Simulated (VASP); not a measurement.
Data:

```
AlN
1.0
    1.53844    -2.73405     0.00000
    1.53844     2.73405     0.00000
    0.00000     0.00000     4.97122
Al N
2 2
Direct
  0.66667   0.33333   0.50000
  0.33333   0.66667   0.00000
  0.66667   0.33333   0.88200
  0.35906   0.69240   0.38200
```

Computed with PBE GGA, VASP's PBE PAW potentials (set 64) (plane waves; VASP 6.6.1). Run with 520 eV cut-off, 7×7×4 Γ-centred mesh, Gaussian smearing of 0.050 eV, potentials Al N.

Question: Give the stress tensor in GPa (positive for a compressed cell).

Answer: 
```
 8.21   3.50   1.80
 3.50  -1.24   0.36
 1.80   0.36   4.45
```
The pressure is its mean diagonal, 3.81 GPa.

The compound is AlN in the wurtzite structure. The cell was not relaxed at this level, atoms are displaced from their ideal sites.
